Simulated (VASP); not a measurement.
Here is the system:

```xyz
2
Lattice="3.0014 0.0000 0.0000 0.0000 3.0014 0.0000 0.0000 0.0000 3.0014" Properties=species:S:1:pos:R:3 pbc="T T T"
Al     1.5007     1.5007     1.4257
Ru     0.0000     0.0000     0.0000
```

Calculation: PBE GGA, VASP's PBE PAW potentials (set 64) (plane waves; VASP). Numerical set-up: 480 eV cut-off, 12×12×12 Γ-centred mesh, first-order Methfessel-Paxton smearing of 0.10 eV, potentials Al Ru_pv.

Question: Estimate the energy per atom (σ→0), largest force, band gap (on the k-mesh) with the smallest direct gap where there is one.

Answer: 
The band gap (on the k-mesh) is none (metal, semimetal or under 0.01 eV) and the energy per atom (σ→0) is -7.122 eV/atom. The largest force is 0.564 eV/Å.

Total energies compare only between runs with the same potentials, cut-off and functional.

The compound is RuAl in the CsCl type structure. This cell was strained or had an atom moved on purpose. The electron count is odd and the run is not spin-polarised, which forces a metal.
